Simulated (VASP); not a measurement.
## GeSb2Te4: structure and properties in VASP

Aim: relax GeSb2Te4, then compute properties on the relaxed cell. The steps: full relaxation (r2SCAN + rVV10), second relaxation, density, ELF and potential (r2SCAN + rVV10), bands along the symmetry lines (r2SCAN + rVV10), density of states (r2SCAN + rVV10), optical spectrum (r2SCAN + rVV10), volume scan with r2SCAN + rVV10 and fit for r2SCAN + rVV10. The start is a computed cell from the Materials Project.

Calculated with VASP 6.6.1; r2SCAN with rVV10; plane waves and PAW (Ge_d, Sb, Te).

## Step 1: The starting structure

Before any relaxation, the start is as follows. It takes space group R3m (No. 160, trigonal). The conventional cell has a = 4.309 Å, b = 4.309 Å, c = 41.691 Å, α = 90.00°, β = 90.00°, γ = 120.00°. Ge has 6 Te at 2.86 to 3.32 Å nearest. Nearest to Sb lie 6 Te at 3.02 to 3.21 Å. Sb has 6 Te at 3.03 to 3.16 Å nearest. Te has 3 Ge at 2.86 Å nearest. Nearest to Te lie 3 Sb at 3.02 Å. Te has 6 Sb at 3.16 to 3.21 Å nearest. Farther neighbours and most contacts between anions are not listed.

Structure file:

```xyz
7
Lattice="2.1547 3.7321 0.0000 -2.1547 3.7321 0.0000 0.0000 -2.4881 13.8971" Properties=species:S:1:pos:R:3 pbc="T T T"
Ge    0.0000    2.4881    9.8860
Sb    0.0000    2.4881    3.8854
Sb    0.0000    4.9761   13.8132
Te    0.0000    4.9761    8.4676
Te    0.0000    0.0000    5.5935
Te    0.0000    4.9761    1.8637
Te    0.0000    0.0000   12.0788
```

## Step 2: Full relaxation (r2SCAN + rVV10)

The start need not lie at this functional's minimum. ISIF = 3 frees volume, shape and positions, and EDIFFG sets the threshold on forces and stress at which the search stops. r2SCAN adds the kinetic-energy density, costs more than a GGA and is run with LASPH. LUSE_VDW switches on a nonlocal correlation term for dispersion.

INCAR reads:

```
SYSTEM = GeSb2Te4
PREC = Accurate
ENCUT = 410
EDIFF = 1E-06
NELM = 100
ISMEAR = 0
SIGMA = 0.05
LREAL = .FALSE.
ALGO = Normal
METAGGA = R2SCAN
LUSE_VDW = .TRUE.
IVDW_NL = 2
BPARAM = 11.95
CPARAM = 0.0093
LASPH = .TRUE.
NBANDS = 31
LORBIT = 11
LWAVE = .FALSE.
LCHARG = .FALSE.
KPAR = 4
IBRION = 2
NSW = 60
ISIF = 3
EDIFFG = -0.01
```

POSCAR reads:

```
GeSb2Te4
1.0
    2.1547300807      3.7321019763      0.0000000000
   -2.1547300807      3.7321019763      0.0000000000
    0.0000000000     -2.4880679842     13.8970814052
Ge Sb Te
1 2 4
Direct
    0.5704570000      0.5704570000      0.7113710000
    0.4265280000      0.4265280000      0.2795840000
    0.9979880000      0.9979880000      0.9939640000
    0.8697700000      0.8697700000      0.6093100000
    0.1341650000      0.1341650000      0.4024950000
    0.7113700000      0.7113700000      0.1341100000
    0.2897210000      0.2897210000      0.8691630000
```

KPOINTS reads:

```
Automatic mesh
0
Gamma
6 6 6
0 0 0
```

Potentials, in the order of the species: Ge_d, Sb and Te (PBE family, release 64).

Started as:

```console
> mpirun -np 4 vasp_std
```

The log of the run:

```text
[banner, memory and clock lines left out]
running    4 mpi-ranks, on    1 nodes
 distrk:  each k-point on    1 cores,    4 groups
 distr:  one band on    1 cores,    1 groups

 POSCAR found type information on POSCAR GeSbTe
 POSCAR found :  3 types and       7 ions
|                                                                             |
|               ----> ADVICE to this user running VASP <----                  |
|                                                                             |
|     You have switched on vdW-DFT.                                           |
|     This routine was written and supplied by Jiri Klimes. We recommend      |
|     that you carefully read and cite the following publications:            |
|       J. Klimes, D.R. Bowler, A. Michelides                                 |
|          J. Phys.: Cond Matt. 22 022201 (2010)                              |
|       J. Klimes, D.R. Bowler, A. Michelides                                 |
|          Phys. Rev. B. 83, 195131 (2011)                                    |
|     and references therein.                                                 |
|                                                                             |

|                                                                             |
|               ----> ADVICE to this user running VASP <----                  |
|                                                                             |
|     You enforced a specific xc type in the INCAR file but a different       |
|     [... a line on the potential file left out ...]
|     I HOPE YOU KNOW WHAT YOU ARE DOING!                                     |
|                                                                             |

 LDA part: xc-table for (None), standard interpolation
 POSCAR, INCAR and KPOINTS ok, starting setup
 FFT: planning ... GRIDC
 FFT: planning ... GRID_SOFT
 FFT: planning ... GRID
 WAVECAR not read
 entering main loop
       N       E                     dE             d eps       ncg     rms          rms(c)
Total rVV10 correction in eV:      1.3434288    70.0829845
Total rVV10 correction in eV:      1.3434288    70.0829845
Total rVV10 correction in eV:      1.3434288    70.0829845
Total rVV10 correction in eV:      1.3434288    70.0829845
DAV:   1     0.186071729749E+03    0.18607E+03   -0.16770E+04  2305   0.156E+03
DAV:   2    -0.127596996760E+03   -0.31367E+03   -0.29981E+03  2263   0.393E+02
DAV:   3    -0.170983447572E+03   -0.43386E+02   -0.41560E+02  2512   0.115E+02
DAV:   4    -0.172996874313E+03   -0.20134E+01   -0.19949E+01  2360   0.297E+01
DAV:   5    -0.173064457486E+03   -0.67583E-01   -0.67485E-01  2798   0.554E+00    0.893E+00
Total rVV10 correction in eV:      1.3462974    70.0829848
Total rVV10 correction in eV:      1.3462974    70.0829848
Total rVV10 correction in eV:      1.3462974    70.0829848
Total rVV10 correction in eV:      1.3462974    70.0829848
DAV:   6    -0.166127636313E+03    0.69368E+01   -0.13667E+00  2425   0.871E+00    0.723E+00
Total rVV10 correction in eV:      1.3540712    70.0829848
Total rVV10 correction in eV:      1.3540712    70.0829848
Total rVV10 correction in eV:      1.3540712    70.0829848
Total rVV10 correction in eV:      1.3540712    70.0829848
DAV:   7    -0.166182996127E+03   -0.55360E-01   -0.41884E-01  2444   0.376E+00    0.250E+00
Total rVV10 correction in eV:      1.3621719    70.0829848
Total rVV10 correction in eV:      1.3621719    70.0829848
Total rVV10 correction in eV:      1.3621719    70.0829848
Total rVV10 correction in eV:      1.3621719    70.0829848
DAV:   8    -0.166193408930E+03   -0.10413E-01   -0.99805E-02  2264   0.166E+00    0.743E-01
Total rVV10 correction in eV:      1.3624656    70.0829848
Total rVV10 correction in eV:      1.3624656    70.0829848
Total rVV10 correction in eV:      1.3624656    70.0829848
Total rVV10 correction in eV:      1.3624656    70.0829848
DAV:   9    -0.166190474256E+03    0.29347E-02   -0.14011E-02  2506   0.780E-01    0.590E-01
Total rVV10 correction in eV:      1.3635925    70.0829848
Total rVV10 correction in eV:      1.3635925    70.0829848
Total rVV10 correction in eV:      1.3635925    70.0829848
Total rVV10 correction in eV:      1.3635925    70.0829848
DAV:  10    -0.166191204936E+03   -0.73068E-03   -0.61851E-03  2443   0.374E-01    0.321E-01
Total rVV10 correction in eV:      1.3643863    70.0829848
Total rVV10 correction in eV:      1.3643863    70.0829848
Total rVV10 correction in eV:      1.3643863    70.0829848
Total rVV10 correction in eV:      1.3643863    70.0829848
DAV:  11    -0.166191268254E+03   -0.63317E-04   -0.72477E-04  2418   0.147E-01    0.147E-01
Total rVV10 correction in eV:      1.3652688    70.0829848
Total rVV10 correction in eV:      1.3652688    70.0829848
Total rVV10 correction in eV:      1.3652688    70.0829848
Total rVV10 correction in eV:      1.3652688    70.0829848
DAV:  12    -0.166191348372E+03   -0.80119E-04   -0.18732E-04  2259   0.824E-02    0.259E-02
Total rVV10 correction in eV:      1.3653892    70.0829848
Total rVV10 correction in eV:      1.3653892    70.0829848
Total rVV10 correction in eV:      1.3653892    70.0829848
Total rVV10 correction in eV:      1.3653892    70.0829848
DAV:  13    -0.166191351711E+03   -0.33385E-05   -0.15848E-05  2881   0.282E-02    0.936E-03
Total rVV10 correction in eV:      1.3654457    70.0829848
Total rVV10 correction in eV:      1.3654457    70.0829848
Total rVV10 correction in eV:      1.3654457    70.0829848
Total rVV10 correction in eV:      1.3654457    70.0829848
DAV:  14    -0.166191351652E+03    0.58484E-07   -0.33464E-06  1992   0.103E-02
Total rVV10 correction in eV:      1.3654545    70.0829848
Total rVV10 correction in eV:      1.3654545    70.0829848
Total rVV10 correction in eV:      1.3654545    70.0829848
Total rVV10 correction in eV:      1.3654545    70.0829848
Total rVV10 correction in eV:      1.3654530    70.0829848
Total rVV10 correction in eV:      1.3654530    70.0829848
Total rVV10 correction in eV:      1.3654530    70.0829848
Total rVV10 correction in eV:      1.3654530    70.0829848
   1 F= -.16619135E+03 E0= -.16619135E+03  d E =-.166191E+03
 curvature:   0.00 expect dE= 0.000E+00 dE for cont linesearch  0.000E+00
 trial: gam= 0.00000 g(F)=  0.766E-02 g(S)=  0.765E-01 ort = 0.000E+00 (trialstep = 0.100E+01)
 search vector abs. value=  0.842E-01
 bond charge predicted
       N       E                     dE             d eps       ncg     rms          rms(c)
Total rVV10 correction in eV:      1.3662256    70.0829848
Total rVV10 correction in eV:      1.3662256    70.0829848
Total rVV10 correction in eV:      1.3662256    70.0829848
Total rVV10 correction in eV:      1.3662256    70.0829848
DAV:   1    -0.166482754026E+03   -0.29140E+00   -0.59185E+00  2571   0.201E+01    0.388E+00
Total rVV10 correction in eV:      1.3501936    70.0829880
Total rVV10 correction in eV:      1.3501936    70.0829880
Total rVV10 correction in eV:      1.3501936    70.0829880
Total rVV10 correction in eV:      1.3501936    70.0829880
DAV:   2    -0.166293029399E+03    0.18972E+00   -0.46537E-01  2676   0.655E+00    0.173E+00
Total rVV10 correction in eV:      1.3387119    70.0829880
Total rVV10 correction in eV:      1.3387119    70.0829880
Total rVV10 correction in eV:      1.3387119    70.0829880
Total rVV10 correction in eV:      1.3387119    70.0829880
DAV:   3    -0.166223883683E+03    0.69146E-01   -0.10070E-01  2628   0.260E+00    0.669E-01
Total rVV10 correction in eV:      1.3337145    70.0829880
Total rVV10 correction in eV:      1.3337145    70.0829880
Total rVV10 correction in eV:      1.3337145    70.0829880
Total rVV10 correction in eV:      1.3337145    70.0829880
DAV:   4    -0.166213456362E+03    0.10427E-01   -0.15438E-02  2266   0.637E-01    0.327E-01
Total rVV10 correction in eV:      1.3323562    70.0829880
Total rVV10 correction in eV:      1.3323562    70.0829880
Total rVV10 correction in eV:      1.3323562    70.0829880
Total rVV10 correction in eV:      1.3323562    70.0829880
DAV:   5    -0.166212108216E+03    0.13481E-02   -0.16204E-03  2471   0.261E-01    0.232E-01
Total rVV10 correction in eV:      1.3312956    70.0829880
Total rVV10 correction in eV:      1.3312956    70.0829880
Total rVV10 correction in eV:      1.3312956    70.0829880
Total rVV10 correction in eV:      1.3312956    70.0829880
DAV:   6    -0.166211787866E+03    0.32035E-03   -0.56646E-04  2461   0.175E-01    0.560E-02
Total rVV10 correction in eV:      1.3309248    70.0829880
Total rVV10 correction in eV:      1.3309248    70.0829880
Total rVV10 correction in eV:      1.3309248    70.0829880
Total rVV10 correction in eV:      1.3309248    70.0829880
DAV:   7    -0.166211778832E+03    0.90343E-05   -0.75600E-05  2635   0.589E-02    0.195E-02
Total rVV10 correction in eV:      1.3308760    70.0829880
Total rVV10 correction in eV:      1.3308760    70.0829880
Total rVV10 correction in eV:      1.3308760    70.0829880
Total rVV10 correction in eV:      1.3308760    70.0829880
DAV:   8    -0.166211776586E+03    0.22463E-05   -0.14944E-05  2395   0.214E-02    0.148E-02
Total rVV10 correction in eV:      1.3308524    70.0829880
Total rVV10 correction in eV:      1.3308524    70.0829880
Total rVV10 correction in eV:      1.3308524    70.0829880
Total rVV10 correction in eV:      1.3308524    70.0829880
DAV:   9    -0.166211774680E+03    0.19056E-05   -0.32597E-06  2316   0.909E-03    0.461E-03
Total rVV10 correction in eV:      1.3308522    70.0829880
Total rVV10 correction in eV:      1.3308522    70.0829880
Total rVV10 correction in eV:      1.3308522    70.0829880
Total rVV10 correction in eV:      1.3308522    70.0829880
DAV:  10    -0.166211773987E+03    0.69258E-06   -0.36271E-07  1258   0.529E-03
Total rVV10 correction in eV:      1.3308468    70.0829880
Total rVV10 correction in eV:      1.3308468    70.0829880
Total rVV10 correction in eV:      1.3308468    70.0829880
Total rVV10 correction in eV:      1.3308468    70.0829880
Total rVV10 correction in eV:      1.3308500    70.0829880
Total rVV10 correction in eV:      1.3308500    70.0829880
Total rVV10 correction in eV:      1.3308500    70.0829880
Total rVV10 correction in eV:      1.3308500    70.0829880
   2 F= -.16621177E+03 E0= -.16621177E+03  d E =-.204223E-01
[... from here on, the cycles between the ionic steps are left out ...]
   3 F= -.16621959E+03 E0= -.16621959E+03  d E =-.282348E-01
   4 F= -.16621958E+03 E0= -.16621957E+03  d E =-.282238E-01
   5 F= -.16622248E+03 E0= -.16622248E+03  d E =-.290532E-02
   6 F= -.16622464E+03 E0= -.16622464E+03  d E =-.506444E-02
   7 F= -.16622475E+03 E0= -.16622475E+03  d E =-.517446E-02
   8 F= -.16622553E+03 E0= -.16622553E+03  d E =-.780646E-03
   9 F= -.16622582E+03 E0= -.16622582E+03  d E =-.106541E-02
  10 F= -.16622628E+03 E0= -.16622628E+03  d E =-.467942E-03
  11 F= -.16622628E+03 E0= -.16622628E+03  d E =-.466511E-03
  12 F= -.16622658E+03 E0= -.16622658E+03  d E =-.295494E-03
  13 F= -.16622729E+03 E0= -.16622729E+03  d E =-.100594E-02
  14 F= -.16622782E+03 E0= -.16622782E+03  d E =-.153777E-02
  15 F= -.16622820E+03 E0= -.16622820E+03  d E =-.380357E-03
  16 F= -.16622827E+03 E0= -.16622827E+03  d E =-.449058E-03
  17 F= -.16622844E+03 E0= -.16622844E+03  d E =-.169438E-03
  18 F= -.16622847E+03 E0= -.16622847E+03  d E =-.201393E-03
  19 F= -.16622853E+03 E0= -.16622853E+03  d E =-.648940E-04
  20 F= -.16622866E+03 E0= -.16622866E+03  d E =-.189685E-03
  21 F= -.16622860E+03 E0= -.16622860E+03  d E =-.126965E-03
  22 F= -.16622868E+03 E0= -.16622868E+03  d E =-.214284E-03
  23 F= -.16622872E+03 E0= -.16622872E+03  d E =-.355025E-04
  24 F= -.16622872E+03 E0= -.16622872E+03  d E =-.386854E-04
  25 F= -.16622876E+03 E0= -.16622876E+03  d E =-.397239E-04
  26 F= -.16622881E+03 E0= -.16622881E+03  d E =-.833783E-04
  27 F= -.16622881E+03 E0= -.16622881E+03  d E =-.847523E-04
 curvature:  -4.16 expect dE=-0.613E-04 dE for cont linesearch -0.752E-07
 trial: gam= 0.00968 g(F)=  0.876E-05 g(S)=  0.599E-05 ort =-0.246E-05 (trialstep = 0.862E+00)
 search vector abs. value=  0.147E-04
 bond charge predicted
       N       E                     dE             d eps       ncg     rms          rms(c)
Total rVV10 correction in eV:      1.3471989    70.0829865
Total rVV10 correction in eV:      1.3471989    70.0829865
Total rVV10 correction in eV:      1.3471989    70.0829865
Total rVV10 correction in eV:      1.3471989    70.0829865
DAV:   1    -0.166228826597E+03   -0.19573E-04   -0.12547E-03  2796   0.218E-01    0.267E-02
Total rVV10 correction in eV:      1.3470881    70.0829865
Total rVV10 correction in eV:      1.3470881    70.0829865
Total rVV10 correction in eV:      1.3470881    70.0829865
Total rVV10 correction in eV:      1.3470881    70.0829865
DAV:   2    -0.166228818333E+03    0.82638E-05   -0.30227E-05  2604   0.471E-02    0.128E-02
Total rVV10 correction in eV:      1.3469985    70.0829865
Total rVV10 correction in eV:      1.3469985    70.0829865
Total rVV10 correction in eV:      1.3469985    70.0829865
Total rVV10 correction in eV:      1.3469985    70.0829865
DAV:   3    -0.166228815186E+03    0.31470E-05   -0.55344E-06  2288   0.197E-02    0.454E-03
Total rVV10 correction in eV:      1.3469606    70.0829865
Total rVV10 correction in eV:      1.3469606    70.0829865
Total rVV10 correction in eV:      1.3469606    70.0829865
Total rVV10 correction in eV:      1.3469606    70.0829865
DAV:   4    -0.166228815191E+03   -0.47994E-08   -0.89919E-07  1097   0.584E-03
Total rVV10 correction in eV:      1.3469416    70.0829865
Total rVV10 correction in eV:      1.3469416    70.0829865
Total rVV10 correction in eV:      1.3469416    70.0829865
Total rVV10 correction in eV:      1.3469416    70.0829865
Total rVV10 correction in eV:      1.3469517    70.0829865
Total rVV10 correction in eV:      1.3469517    70.0829865
Total rVV10 correction in eV:      1.3469517    70.0829865
Total rVV10 correction in eV:      1.3469517    70.0829865
  28 F= -.16622882E+03 E0= -.16622882E+03  d E =-.745511E-05
 trial-energy change:   -0.000007  1 .order   -0.000005   -0.000013    0.000002
 step:   0.7390(harm=  0.7390)  dis= 0.00038  next Energy=  -166.228813 (dE=-0.544E-05)
 reached required accuracy - stopping structural energy minimisation
```

Run time: 45 min. Hardware: 4 MPI ranks of Intel Xeon 6975P-C (Granite Rapids), shared host; peak memory 2.6 GiB.

The logs omit lines about the potential files and the build; timing stands in the text.

(Part 1 of 7 ends here.)

[Lines on the potential files, build, host, timing and source positions are cut from VASP's logs without a mark.]

[Logs are printed without paths, hosts, clocks, repeated set-up lines and the standing remarks that a program may print on its own settings, such as how far it seeks lower states.]

[Hosts, paths, dates, database ids (printed as entryN), source tags and the programs' standing remarks are cut or masked in the printed files.]

[A measured line is paired with the nearest computed mode of its activity, which favours agreement.]

[In band tables of VASP the shares of atoms and orbitals are scaled to a sum of 1 inside the atoms' spheres.]
